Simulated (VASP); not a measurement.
Output of a VASP run:

OUTCAR:
```
 ion  position               nearest neighbor table
   1  0.500  0.500  0.500-   5 2.06   6 2.06   3 2.09   4 2.09   3 2.09   4 2.09
   2  0.000  0.000  0.000-   3 2.06   4 2.06   5 2.09   6 2.09   5 2.09   6 2.09
   3  0.695  0.695  0.000-   2 2.06   1 2.09   1 2.09
   4  0.305  0.305  0.000-   2 2.06   1 2.09   1 2.09
   5  0.805  0.195  0.500-   1 2.06   2 2.09   2 2.09
   6  0.195  0.805  0.500-   1 2.06   2 2.09   2 2.09
  LATTYP: Found a simple tetragonal cell.
 ALAT       =     4.7755990000
 C/A-ratio  =     0.6793327916
 Subroutine PRICEL returns:
 Original cell was already a primitive cell.
 Subroutine GETGRP returns: Found 16 space group operations
The static configuration has the point symmetry D_2h.
 The point group associated with its full space group is D_4h.
The dynamic configuration has the point symmetry D_2h.
The overall configuration has the point symmetry D_2h.
 Subroutine INISYM returns: Found 16 space group operations
 Subroutine IBZKPT returns following result:
 Found     18 irreducible k-points:

 Following reciprocal coordinates:
            Coordinates               Weight
  0.000000  0.000000  0.000000      1.000000
  0.250000  0.000000  0.000000      4.000000
  0.500000  0.000000  0.000000      2.000000
  0.250000  0.250000  0.000000      4.000000
  0.500000  0.250000  0.000000      4.000000
  0.500000  0.500000  0.000000      1.000000
  0.000000  0.000000  0.200000      2.000000
  0.250000  0.000000  0.200000      8.000000
  0.500000  0.000000  0.200000      4.000000
  0.250000  0.250000  0.200000      8.000000
  0.500000  0.250000  0.200000      8.000000
  0.500000  0.500000  0.200000      2.000000
  0.000000  0.000000  0.400000      2.000000
  0.250000  0.000000  0.400000      8.000000
  0.500000  0.000000  0.400000      4.000000
  0.250000  0.250000  0.400000      8.000000
  0.500000  0.250000  0.400000      8.000000
  0.500000  0.500000  0.400000      2.000000
   k-points           NKPTS =     18   k-points in BZ     NKDIM =     18   number of bands    NBANDS=     36
   number of dos      NEDOS =    301   number of ions     NIONS =      6
   total plane-waves  NPLWV =  24576
   dimension x,y,z NGX =    32 NGY =   32 NGZ =   24
   dimension x,y,z NGXF=    64 NGYF=   64 NGZF=   48
   ions per type =               2   4
   PREC   = accura    normal or accurate (medium, high low for compatibility)
   ISTART =      0    job   : 0-new  1-cont  2-samecut
   ICHARG =      2    charge: 1-file 2-atom 10-const
   ISPIN  =      2    spin polarized calculation?
   LNONCOLLINEAR =      F non collinear calculations
   LSORBIT =      F    spin-orbit coupling
   INIWAV =      1    electr: 0-lowe 1-rand  2-diag
   ENCUT  =  400.0 eV  29.40 Ry    5.42 a.u.   7.79  7.79  5.29*2*pi/ulx,y,z
   NELM   =    100;   NELMIN=  2; NELMDL= -5     # of ELM steps
   EDIFF  = 0.1E-05   stopping-criterion for ELM
   LREAL  =      F    real-space projection
   NLSPLINE    = F    spline interpolate recip. space projectors
   LMAXMIX     =    4 max onsite mixed and CHGCAR
   VOSKOWN=      0    Vosko Wilk Nusair interpolation
   EDIFFG = 0.1E-04   stopping-criterion for IOM
   NSW    =      0    number of steps for IOM
   NBLOCK =      1;   KBLOCK =      1    inner block; outer block
   IBRION =     -1    ionic relax: 0-MD 1-quasi-New 2-CG
   NFREE  =      0    steps in history (QN), initial steepest desc. (CG)
   ISIF   =      2    stress and relaxation
   ISYM   =      2    0-nonsym 1-usesym 2-fastsym
   TEIN   =    0.0    initial temperature
   TEBEG  =    0.0;   TEEND  =   0.0 temperature during run
   SMASS  =  -3.00    Nose mass-parameter (am)
   PSTRESS=    0.0 pullay stress
   NELECT =      54.0000    total number of electrons
   EFERMI =   0.00;   METHOD = LEGACY
   ISMEAR =    -1;   SIGMA  =   0.02  broadening in eV -4-tet -1-fermi 0-gaus
   IALGO  =     38    algorithm
   LDIAG  =      T    sub-space diagonalisation (order eigenvalues)
   IMIX   =      4    mixing-type and parameters
     AMIX     =   0.40;   BMIX     =  1.00
     AMIX_MAG =   1.60;   BMIX_MAG =  1.00
...
```

**OSZICAR**
```
       N       E                     dE             d eps       ncg     rms          rms(c)
DAV:   1     0.616049901713E+03    0.61605E+03   -0.27070E+04  2696   0.145E+03
DAV:   2     0.135099800424E+02   -0.60254E+03   -0.56816E+03  2832   0.453E+02
DAV:   3    -0.412605507632E+02   -0.54771E+02   -0.54207E+02  2820   0.151E+02
DAV:   4    -0.421733208031E+02   -0.91277E+00   -0.91031E+00  2828   0.211E+01
DAV:   5    -0.421846348803E+02   -0.11314E-01   -0.11312E-01  2784   0.246E+00    0.238E+01
DAV:   6    -0.390665756005E+02    0.31181E+01   -0.18242E+01  3064   0.332E+01    0.176E+01
DAV:   7    -0.391426491967E+02   -0.76074E-01   -0.14174E+00  2636   0.971E+00    0.118E+01
DAV:   8    -0.390911513408E+02    0.51498E-01   -0.16420E-01  2716   0.350E+00    0.560E+00
DAV:   9    -0.391512033013E+02   -0.60052E-01   -0.30398E-02  2720   0.174E+00    0.977E-01
DAV:  10    -0.391510258420E+02    0.17746E-03   -0.12329E-02  2808   0.750E-01    0.154E-01
DAV:  11    -0.391514246208E+02   -0.39878E-03   -0.66660E-04  2676   0.193E-01    0.934E-02
DAV:  12    -0.391516230325E+02   -0.19841E-03   -0.10532E-04  2664   0.729E-02    0.359E-02
DAV:  13    -0.391516663247E+02   -0.43292E-04   -0.20847E-05  2720   0.363E-02    0.185E-02
DAV:  14    -0.391516671783E+02   -0.85364E-06   -0.32087E-06  2296   0.115E-02
   1 F= -.39151667E+02 E0= -.39151667E+02  d E =-.314103E-11  mag=    10.0000
```

File OUTCAR:
```
------------------------ aborting loop because EDIFF is reached ----------------------------------------
  FORCE on cell =-STRESS in cart. coord.  units (eV):
  Direction    XX          YY          ZZ          XY          YZ          ZX
  --------------------------------------------------------------------------------------
  Total        0.1079787      0.1079787      1.1598990      0.0000000      0.0000000      0.0000000
  in kB        2.3382052      2.3382052     25.1168188      0.0000000      0.0000000      0.0000000
  external PRESSURE =       9.9310764 kB  Pullay stress =       0.0000000 kB
  volume of cell :       73.99
      direct lattice vectors                 reciprocal lattice vectors
     4.775599000  0.000000000  0.000000000     0.209397816  0.000000000  0.000000000
     0.000000000  4.775599000  0.000000000     0.000000000  0.209397816  0.000000000
     0.000000000  0.000000000  3.244221000     0.000000000  0.000000000  0.308240407
 POSITION                                       TOTAL-FORCE (eV/Angst)
 -----------------------------------------------------------------------------------
      2.38780      2.38780      1.62211         0.000000      0.000000      0.000000
      0.00000      0.00000      0.00000         0.000000      0.000000      0.000000
      3.31985      3.31985      0.00000         0.074439      0.074439      0.000000
      1.45575      1.45575      0.00000        -0.074439     -0.074439     -0.000000
      3.84355      0.93205      1.62211        -0.074439      0.074439      0.000000
      0.93205      3.84355      1.62211         0.074439     -0.074439      0.000000
 -----------------------------------------------------------------------------------
    total drift:                               -0.000000      0.000000     -0.000000
  FREE ENERGIE OF THE ION-ELECTRON SYSTEM (eV)
  ---------------------------------------------------
  free  energy   TOTEN  =       -39.1516671783 eV

  energy  without entropy=      -39.1516671783  energy(sigma->0) =      -39.15166718

 total charge

# of ion       s       p       d       tot
------------------------------------------
    1        0.176   6.167   4.979  11.322
    2        0.176   6.167   4.979  11.322
    3        1.771   4.402   0.000   6.173
    4        1.771   4.402   0.000   6.173
    5        1.771   4.402   0.000   6.173
    6        1.771   4.402   0.000   6.173
--------------------------------------------------
tot          7.436  29.941   9.958  47.336

 magnetization (x)

# of ion       s       p       d       tot
------------------------------------------
    1        0.025   0.023   4.533   4.581
    2        0.025   0.023   4.533   4.581
    3        0.010   0.088   0.000   0.098
    4        0.010   0.088   0.000   0.098
    5        0.010   0.088   0.000   0.098
    6        0.010   0.088   0.000   0.098
--------------------------------------------------
tot          0.089   0.398   9.066   9.552
```
(Selected blocks of OUTCAR.)

POSCAR:
```
MnF2
1
    4.7755990000     0.0000000000     0.0000000000
    0.0000000000     4.7755990000     0.0000000000
    0.0000000000     0.0000000000     3.2442210000
Mn F
2 4
Direct
  0.5000000000   0.5000000000   0.5000000000
  0.0000000000   0.0000000000   0.0000000000
  0.6951700000   0.6951700000   0.0000000000
  0.3048300000   0.3048300000   0.0000000000
  0.8048300000   0.1951700000   0.5000000000
  0.1951700000   0.8048300000   0.5000000000
```

Question: Write an INCAR and KPOINTS that could have produced this output.

Answer: This is not unique; one that fits is the input of the run itself, PBE GGA, plane waves, VASP's PBE PAW potentials (set 64).

### INCAR
```
! general
SYSTEM =MnF2
PREC   =Accurate
ENCUT  =400   ! plane-wave cut-off (eV)
LREAL  =.FALSE.
LASPH  =.TRUE.   ! aspherical one-centre terms

! electronic loop
EDIFF  =1E-6   ! SCF stop (eV)
NELM   =100
ALGO   =Normal   ! blocked Davidson
LMAXMIX=4   ! l cut-off of mixed one-centre charges

! smearing
ISMEAR =-1   ! Fermi-Dirac
SIGMA  =0.02   ! width (eV)

! functional
GGA    =PE

! spin
ISPIN  =2

! ions
ISIF   =2

! output
LWAVE  =.FALSE.
LCHARG =.FALSE.
LORBIT =11
```

**KPOINTS**
```
kpoints
0
Gamma
  4 4 5
0 0 0
```

POTCAR, in this order: Mn_pv F (PBE.64 set). Program: vasp_std. The INCAR's line for the spin-polarised start is left out here.

At this cut-off the stress carries a Pulay error, which pulls relaxed volumes low. The run has a spin-polarised start. It ends ferromagnetic, whereas real MnF2 orders antiferromagnetically. Other spin orders were not tried in this run.

The structure comes from a computed database's MnF2 entry (P4_2/mnm); how it stands against other phases isn't given here. The cell was not relaxed at this level, and its volume differs by -5.9 % from the start's.
